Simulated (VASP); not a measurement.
# NdGa3 (P1) in VASP: single point with PBE+U

Aim: the single point of NdGa3 with PBE+U.

Everything below comes from runs of VASP 6.6.1. Logs are shortened: lines on timing, memory, paths and dates and some standing lists are left out, and cuts for length are marked.

### Step 1. The cell of the first run

The typed cell holds 4 atoms: a = 4.494 Å, b = 4.607 Å, c = 4.637 Å, α = 89.69°, β = 89.66°, γ = 88.66°.

### Step 2. Single point, PBE+U

The input, INCAR:

```
  PREC = Accurate
  ENCUT = 520
  EDIFF = 1E-6
  ISMEAR = -1
  SIGMA = 0.1
  LREAL = False
  LASPH = True
  NELM = 150
  ALGO = Normal
  ISIF = 2
  LWAVE = False
  LCHARG = False
  LMAXMIX = 6
  LDAU = True
  LDAUTYPE = 1
  LDAUL = -1 3
  LDAUU = 0 3.17
  LDAUJ = 0 0.58
  LDAUPRINT = 1
  GGA = PE
  NBANDS = 34
```

The input, KPOINTS:

```
Automatic mesh
0
Gamma
  4 4 4
  0.5 0 0.5
```

The input, POSCAR:

```
NdGa3
1.0
    4.4935790000      0.0533100000      0.0133330000
    0.0533100000      4.6064360000      0.0124920000
    0.0133330000      0.0124920000      4.6373590000
Ga Nd
3 1
Direct
    0.0279430000      0.4926390000      0.4881130000
    0.4892910000      0.9802460000      0.5072240000
    0.4889180000      0.5018180000      0.0050720000
    0.9794270000      0.0260170000      0.0012820000
```

Potentials or basis: VASP PAW PBE potentials, release 64 (Ga_d, Nd).

On the command line:

```sh
$ cat potpaw_PBE.64/Ga_d/POTCAR potpaw_PBE.64/Nd/POTCAR > POTCAR
$ mpirun -np 1 vasp_std > vasp.out
```

OUTCAR:

```text
PREC = Accurate
   ENCUT = 520
   EDIFF = 1E-6
   ISMEAR = -1
   LREAL = False
   LASPH = True
   NELM = 150
   ISIF = 2
   GGA = PE

 ion  position               nearest neighbor table
   1  0.028  0.493  0.488-   4 3.14   4 3.21
   2  0.489  0.980  0.507-   4 3.20   4 3.22   4 3.23
   3  0.489  0.502  0.005-   4 3.07   4 3.21
   4  0.979  0.026  0.001-   3 3.07   1 3.14   2 3.20   3 3.21   1 3.21   2 3.22   2 3.23

  Warning from LATTYP: Got some problem with cell dimensions!
  Tried to take original basis but could not verify dimensions!
  LATTYP: Found a triclinic cell.
 ALAT       =     4.4939149919
 B/A-ratio  =     1.4152006324
 C/A-ratio  =     1.0319276178
 COS(alpha) =     0.0002110502
 COS(beta)  =     0.0058737236
 COS(gamma) =     0.6896338068

  Lattice vectors:

 A1 = (  -4.4935790000,  -0.0533100000,  -0.0133330000)
 A2 = (  -4.4402690000,   4.5531260000,  -0.0008410000)
 A3 = (  -0.0133330000,  -0.0124920000,  -4.6373590000)

Analysis of symmetry for initial positions (statically):
=====================================================================
 Subroutine PRICEL returns:
 Original cell was already a primitive cell.

 Routine SETGRP: Setting up the symmetry group for a
 triclinic supercell.

 Subroutine GETGRP returns: Found  1 space group operations
 (whereof  1 operations were pure point group operations)
 out of a pool of  2 trial point group operations.

The static configuration has the point symmetry C_1 .

[... 187 lines left out ...]
  o =  0.1945  v =  0.0000  0.0000  0.0000  0.0000  0.0000  0.0000  0.0000  0.5402  0.0092  0.3525  0.5457  0.2798  0.0537 -0.4527      0.0000  0.0000  0.0000  0.0000  0.0000  0.0000  0.0000  0.0000  0.0000  0.0000  0.0000  0.0000  0.0000  0.0000
  o =  0.1961  v =  0.0000  0.0000  0.0000  0.0000  0.0000  0.0000  0.0000  0.3232 -0.0213  0.2380 -0.8368  0.2032  0.0111 -0.3112      0.0000  0.0000  0.0000  0.0000  0.0000  0.0000  0.0000  0.0000  0.0000  0.0000  0.0000  0.0000  0.0000  0.0000
  o =  0.1961  v =  0.3232 -0.0213  0.2380 -0.8368  0.2032  0.0111 -0.3112  0.0000  0.0000  0.0000  0.0000  0.0000  0.0000  0.0000      0.0000  0.0000  0.0000  0.0000  0.0000  0.0000  0.0000  0.0000  0.0000  0.0000  0.0000  0.0000  0.0000  0.0000
  o =  0.2068  v =  0.0000  0.0000  0.0000  0.0000  0.0000  0.0000  0.0000 -0.0386 -0.0091 -0.0136 -0.0195 -0.0019  0.9982  0.0370      0.0000  0.0000  0.0000  0.0000  0.0000  0.0000  0.0000  0.0000  0.0000  0.0000  0.0000  0.0000  0.0000  0.0000
  o =  0.2068  v = -0.0386 -0.0091 -0.0136 -0.0195 -0.0019  0.9982  0.0370  0.0000  0.0000  0.0000  0.0000  0.0000  0.0000  0.0000      0.0000  0.0000  0.0000  0.0000  0.0000  0.0000  0.0000  0.0000  0.0000  0.0000  0.0000  0.0000  0.0000  0.0000
  o =  0.2177  v =  0.3800  0.0060 -0.5717 -0.0191 -0.6125  0.0199 -0.3909  0.0000  0.0000  0.0000  0.0000  0.0000  0.0000  0.0000      0.0000  0.0000  0.0000  0.0000  0.0000  0.0000  0.0000  0.0000  0.0000  0.0000  0.0000  0.0000  0.0000  0.0000
  o =  0.2177  v =  0.0000  0.0000  0.0000  0.0000  0.0000  0.0000  0.0000  0.3800  0.0060 -0.5717 -0.0191 -0.6125  0.0199 -0.3909      0.0000  0.0000  0.0000  0.0000  0.0000  0.0000  0.0000  0.0000  0.0000  0.0000  0.0000  0.0000  0.0000  0.0000
  o =  0.2246  v =  0.0000  0.0000  0.0000  0.0000  0.0000  0.0000  0.0000  0.5120 -0.0058 -0.5126 -0.0140  0.4821 -0.0049  0.4924      0.0000  0.0000  0.0000  0.0000  0.0000  0.0000  0.0000  0.0000  0.0000  0.0000  0.0000  0.0000  0.0000  0.0000
  o =  0.2246  v =  0.5120 -0.0058 -0.5126 -0.0140  0.4821 -0.0049  0.4924  0.0000  0.0000  0.0000  0.0000  0.0000  0.0000  0.0000      0.0000  0.0000  0.0000  0.0000  0.0000  0.0000  0.0000  0.0000  0.0000  0.0000  0.0000  0.0000  0.0000  0.0000
  o =  0.3029  v =  0.0000  0.0000  0.0000  0.0000  0.0000  0.0000  0.0000  0.0022  0.9997  0.0021 -0.0230  0.0084  0.0087  0.0030      0.0000  0.0000  0.0000  0.0000  0.0000  0.0000  0.0000  0.0000  0.0000  0.0000  0.0000  0.0000  0.0000  0.0000
  o =  0.3029  v =  0.0022  0.9997  0.0021 -0.0230  0.0084  0.0087  0.0030  0.0000  0.0000  0.0000  0.0000  0.0000  0.0000  0.0000      0.0000  0.0000  0.0000  0.0000  0.0000  0.0000  0.0000  0.0000  0.0000  0.0000  0.0000  0.0000  0.0000  0.0000

 number of electron      52.9999996 magnetization

 Free energy of the ion-electron system (eV)
  ---------------------------------------------------
  ext. energy  EPLUGINS =         0.00000000
  ---------------------------------------------------
  free energy    TOTEN  =       -12.27482275 eV

  energy without entropy =      -11.65760010  energy(sigma->0) =      -11.96621143

 E-fermi :   4.3958     XC(G=0): -10.3718

 val. band max:        4.3919301171   @ k =  -0.1250   0.0000   0.1250
 cond. band min:       4.4081238987   @ k =   0.3750   0.2500   0.1250
 fundamental gap:      0.0161937816
 Fermi energy:         4.3958293769

 k-point     1 :       0.1250   -0.0000    0.1250
  band No.  band energies     occupation
      1     -32.8880      2.00000
      2     -14.0816      2.00000
      3     -14.0733      2.00000
      4     -14.0580      2.00000
      5     -10.1964      2.00000
      6     -10.1926      2.00000
[... 877 lines left out ...]
     33       5.8194      0.00000
     34       6.4631      0.00000

 [... further k-points ...]

------------------------ aborting loop because EDIFF is reached ----------------------------------------

  FORCE on cell =-STRESS in cart. coord.  units (eV):
  Direction    XX          YY          ZZ          XY          YZ          ZX
  --------------------------------------------------------------------------------------
  -------------------------------------------------------------------------------------
  Total       -4.2337446     -4.3220500     -5.0990016     -0.3383548      0.0350299     -0.1141593
  in kB      -70.6762552    -72.1503852    -85.1204716     -5.6483442      0.5847743     -1.9057251
  external PRESSURE =     -75.9823706 kB  Pullay stress =       0.0000000 kB

 VOLUME and BASIS-vectors are now :
 -----------------------------------------------------------------------------
  energy-cutoff  :      520.00
  volume of cell :       95.98
      direct lattice vectors                 reciprocal lattice vectors
     4.493579000  0.053310000  0.013333000     0.222572178 -0.002574098 -0.000632989
     0.053310000  4.606436000  0.012492000    -0.002574098  0.217118926 -0.000577469
     0.013333000  0.012492000  4.637359000    -0.000632989 -0.000577469  0.215643355

 POSITION                                       TOTAL-FORCE (eV/Angst)
 -----------------------------------------------------------------------------------
      0.15833      2.27690      2.27008        -0.103785      0.227886      0.102094
      2.25769      4.54786      2.37095        -0.034144      0.032330     -0.035629
      2.22381      2.33772      0.03631        -0.085236      0.231262     -0.019767
      4.40254      0.17207      0.01933         0.223165     -0.491477     -0.046698
 -----------------------------------------------------------------------------------
    total drift:                                0.000241     -0.000053     -0.000174

  FREE ENERGIE OF THE ION-ELECTRON SYSTEM (eV)
  ---------------------------------------------------
  free  energy   TOTEN  =       -12.2748227530 eV

  energy  without entropy=      -11.6576001035  energy(sigma->0) =      -11.96621143
```

OSZICAR:

```text
N       E                     dE             d eps       ncg     rms          rms(c)
DAV:   1     0.429099823157E+03    0.42910E+03   -0.23638E+04  2512   0.361E+03
DAV:   2     0.568913438562E+02   -0.37221E+03   -0.35869E+03  2828   0.571E+02
[... 39 lines left out ...]
DAV:  42    -0.122747992996E+02    0.67314E-04   -0.64118E-04  3266   0.143E-01    0.100E-01
DAV:  43    -0.122748282169E+02   -0.28917E-04   -0.50695E-05  3294   0.523E-02    0.704E-02
DAV:  44    -0.122748244104E+02    0.38066E-05   -0.18872E-05  1248   0.200E-02    0.591E-02
DAV:  45    -0.122748208280E+02    0.35823E-05   -0.47206E-05  1708   0.454E-02    0.750E-02
DAV:  46    -0.122748229855E+02   -0.21575E-05   -0.68891E-06  1234   0.515E-02    0.118E-02
DAV:  47    -0.122748227530E+02    0.23253E-06   -0.26856E-06  1220   0.181E-02
   1 F= -.12274823E+02 E0= -.11966211E+02  d E =-.617223E+00
```

Run time: 2.9 min. Hardware: 1 thread of Intel Xeon 6975P-C (Granite Rapids), shared host; peak memory 0.26 GiB.

What came out:

* Free energy: -12.2748 eV
* Pressure: -7.6 GPa
* Largest force: 0.542 eV/Å
* Band gap on the k mesh: zero (an odd number of electrons rules out a gap without spin polarisation)

Forces in eV/Å, atoms in the order of the input:
```
Ga  -0.104  0.228  0.102
Ga  -0.034  0.032 -0.036
Ga  -0.085  0.231 -0.020
Nd   0.223 -0.491 -0.047
```

Levels at points of the mesh, in eV from the Fermi level:
```tsv
k point	band 24	band 25	band 26	band 27	band 28	band 29
(0.12, 0.00, 0.12)	-0.98	-0.26	-0.01	0.06	0.08	0.10
```

Eigenvalues of the final occupation matrices:
| site | spin | trace | eigenvalues |
| --- | --- | --- | --- |
| site 4 f | 1 | 1.52 | 0.17 0.19 0.20 0.21 0.22 0.22 0.30 |
| site 4 f | 2 | 1.52 | 0.17 0.19 0.20 0.21 0.22 0.22 0.30 |

Caveat: the cell stands under tension; spin-orbit coupling is left out, which moves the levels of the heavy elements; U without spin polarisation on a metal has little footing. Spin polarisation is off, so any magnetic state and its effect on volume and gap are missing.
